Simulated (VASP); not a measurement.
VASP runs on BAs (space group F-43m) share one base input (PBE GGA, plane waves, VASP's PBE PAW potentials (set 64)) and change the settings named in each case.

**KPOINTS**
```
kpoints
0
gamma
6 6 6
0 0 0
```

**INCAR**
```
LWAVE = F
SIGMA = 0.01   # width (eV)
PREC = Accurate
EDIFF = 1E-6   # SCF stop (eV)
ENCUT = 400   # plane-wave cut-off (eV)
LCHARG = F
ALGO = Normal   # blocked Davidson
GGA = PE   # PBE
NELM = 100   # most electronic steps
LASPH = T   # aspherical one-centre terms
LREAL = F   # projection in real space or not
SYSTEM = BAs
LMAXMIX = 4   # l cut-off of mixed one-centre charges
ISIF = 2
ISMEAR = 0
```

File POSCAR:
```
BAs
1
    0.0000000000     2.3980590000     2.3980590000
    2.3980590000     0.0000000000     2.3980590000
    2.3980590000     2.3980590000     0.0000000000
B As
1 1
Direct
  0.2500000000   0.2500000000   0.2500000000
  0.0000000000   0.0000000000   0.0000000000
```

POTCAR, in this order: B As (PBE.64 set). Program: vasp_std.

```csv
change,E(σ→0) (eV/atom),pressure (GPa),gap on the mesh (eV)
base run,-5.6963,1.75,1.28
EDIFF = 1E-01,-5.6992,…,…
EDIFF = 1E-02,-5.6960,1.71,1.28
EDIFF = 1E-03,-5.6962,1.60,1.28
EDIFF = 1E-04,-5.6963,1.78,1.28
EDIFF = 1E-05,-5.6963,1.78,1.28
EDIFF = 1E-06,-5.6963,1.75,1.28
EDIFF = 1E-08,-5.6963,1.75,1.28
EDIFF = 1E-10,-5.6963,1.75,1.28
EDIFF = 1E-12,-5.6963,1.75,1.28
```

Question: Complete the blanks.

Answer: 
- EDIFF = 1E-01, pressure (GPa): 4.88
- EDIFF = 1E-01, gap on the mesh (eV): 1.32

Energies of different potentials or functionals have different zeros.  At 400 eV the pressure can carry a Pulay error.

Left out are runs that ran out of time, are held back, or changed the cell or the kind of run, fixed moments of cells without a moment, rows past the twelfth, gaps on odd meshes, pressures of charged cells and columns that move by less than the noise.

The structure comes from a computed database's BAs entry; how it stands against other phases isn't given here. The cell was not relaxed at this level, its lattice was scaled by up to 2.5 %.
